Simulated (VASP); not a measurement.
Calculation: r2SCAN meta-GGA, VASP's PBE PAW potentials (set 64) (plane waves; VASP).

Gaps are without spin-orbit coupling.

Problem. Order these relaxed crystals by band gap, smallest first: KCl, Fm-3m (225); TlIO3, R3m (160); MgCdS2, P4/mmm (123); BaTiO3, R3m (160).

Solution. MgCdS2, P4/mmm (123) (0.70 eV), BaTiO3, R3m (160) (2.75 eV), TlIO3, R3m (160) (3.05 eV), KCl, Fm-3m (225) (5.83 eV)
